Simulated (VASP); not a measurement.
Level of theory: LDA (Ceperley-Alder, Perdew-Zunger), VASP's LDA PAW potentials (set 64) (plane waves; VASP).

VASP ran on this input.

File KPOINTS:
```
k-points along high-symmetry lines
15
Line-mode
Reciprocal
  0.000000   0.000000   0.000000 ! GAMMA
  0.500000  -0.500000   0.500000 ! H

  0.500000  -0.500000   0.500000 ! H
  0.000000   0.000000   0.500000 ! N

  0.000000   0.000000   0.500000 ! N
  0.000000   0.000000   0.000000 ! GAMMA

  0.000000   0.000000   0.000000 ! GAMMA
  0.250000   0.250000   0.250000 ! P

  0.250000   0.250000   0.250000 ! P
  0.500000  -0.500000   0.500000 ! H

  0.250000   0.250000   0.250000 ! P
  0.000000   0.000000   0.500000 ! N
```

### POSCAR
```
V
1
   -1.4598859790     1.4598859790     1.4598859790
    1.4598859790    -1.4598859790     1.4598859790
    1.4598859790     1.4598859790    -1.4598859790
V
1
Direct
  0.0000000000   0.0000000000   0.0000000000
```

### INCAR
```
PREC = Accurate
LREAL = .FALSE.
LORBIT = 11   ! lm-projected
ISMEAR = 0   ! Gaussian
LMAXMIX = 4   ! l cut-off of mixed one-centre charges
ENCUT = 400   ! plane-wave cut-off (eV)
ICHARG = 11   ! fixed density
LCHARG = .FALSE.
EDIFF = 1E-7   ! SCF stop (eV)
LWAVE = .FALSE.
SYSTEM = V
ALGO = Normal
SIGMA = 0.05   ! width (eV)
LASPH = .TRUE.
NELM = 100
```

POTCAR, in this order: V_sv (LDA.64 set). Program: vasp_std. Read from the step before: CHGCAR.

What VASP printed:

File OSZICAR:
```
       N       E                     dE             d eps       ncg     rms          rms(c)
DAV:   1     0.706461645107E+02    0.70646E+02   -0.65905E+03  1818   0.122E+03
DAV:   2    -0.976229197678E+01   -0.80408E+02   -0.78240E+02  1846   0.330E+02
DAV:   3    -0.109114290980E+02   -0.11491E+01   -0.11338E+01  1860   0.462E+01
DAV:   4    -0.109174408129E+02   -0.60117E-02   -0.59942E-02  1862   0.359E+00
DAV:   5    -0.109175042080E+02   -0.63395E-04   -0.63396E-04  1878   0.357E-01
DAV:   6    -0.109175054275E+02   -0.12195E-05   -0.12200E-05  1850   0.461E-02
DAV:   7    -0.109175054584E+02   -0.30907E-07   -0.31398E-07  1710   0.662E-03
   1 F= -.10917505E+02 E0= -.10914088E+02  d E =-.683499E-02
```

File OUTCAR:
```
 val. band max:       10.9067205591   @ k =   0.0000   0.0000   0.0000

 cond. band min:      10.9311679380   @ k =   0.1071  -0.1071   0.5000



 k-point     1 :       0.0000    0.0000    0.0000
  band No.  band energies     occupation
      1     -52.3676      2.00000
      2     -25.9267      2.00000
      3     -25.9267      2.00000
      4     -25.9267      2.00000
      5       3.8403      2.00000
      6      10.9067      1.08577
      7      10.9067      1.08576
      8      10.9067      1.08574
      9      13.1110      0.00000
     10      13.1110      0.00000

 k-point     2 :       0.0357   -0.0357    0.0357
  band No.  band energies     occupation
      1     -52.3607      2.00000
      2     -25.9488      2.00000
      3     -25.9361      2.00000
      4     -25.9361      2.00000
      5       3.9521      2.00000
      6      10.8989      1.25853
      7      10.8989      1.25852
      8      10.9475      0.29563
      9      13.0163      0.00000
     10      13.1464      0.00000

 k-point     3 :       0.0714   -0.0714    0.0714
  band No.  band energies     occupation
      1     -52.3398      2.00000
      2     -26.0115      2.00000
      3     -25.9635      2.00000
      4     -25.9635      2.00000
      5       4.2801      2.00000
      6      10.8825      1.57200
      7      10.8825      1.57199
      8      11.0688      0.00001
      9      12.7403      0.00000
     10      13.2482      0.00000

 k-point     4 :       0.1071   -0.1071    0.1071
  band No.  band energies     occupation
      1     -52.3074      2.00000
      2     -26.1076      2.00000
      3     -26.0084      2.00000
      4     -26.0084      2.00000
      5       4.8008      2.00000
      6      10.8747      1.68973
      7      10.8747      1.68972
      8      11.2663      0.00000
      9      12.3067      0.00000
     10      13.4051      0.00000

 k-point     5 :       0.1429   -0.1429    0.1429
  band No.  band energies     occupation
...
```

The density is held fixed in this step, so its total energy and stress have no physical meaning. The occupations come from the k-points of the path alone, not from a mesh over the whole zone. V is a metal: the printed band maximum and minimum are only the levels next to the Fermi level on this path, and there is no gap between them.

The compound is V in the bcc structure. It was relaxed first, which changed the volume by -11 %. The run is not spin-polarised, so no magnetic state was tried.
